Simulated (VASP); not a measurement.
Data:

```xyz
3
Lattice="0.0000 3.1606 3.1606 3.1606 0.0000 3.1606 3.1606 3.1606 0.0000" Properties=species:S:1:pos:R:3 pbc="T T T"
Mg     1.5803     1.5803     1.5803
Mg     4.7409     4.7409     4.7409
Si     0.0000     0.0000     0.0000
```

Calculation: r2SCAN+rVV10, VASP's PBE PAW potentials (set 64) (plane waves; VASP). Settings: 520 eV cut-off, 6×6×6 Γ-centred mesh, Gaussian smearing of 0.050 eV, potentials Mg Si.

Estimate the energy per atom (σ→0), band gap (on the k-mesh) with the smallest direct gap where there is one.

| Property | Value |
|---|---|
| band gap (on the k-mesh) | 0.40 eV |
| smallest direct gap (on the k-mesh) | 2.46 eV |
| energy per atom (σ→0) | -5.782 eV/atom |

The absolute energy has meaning only against runs of the same code, potentials and settings.

The compound is Mg2Si in the antifluorite structure. It was relaxed first.
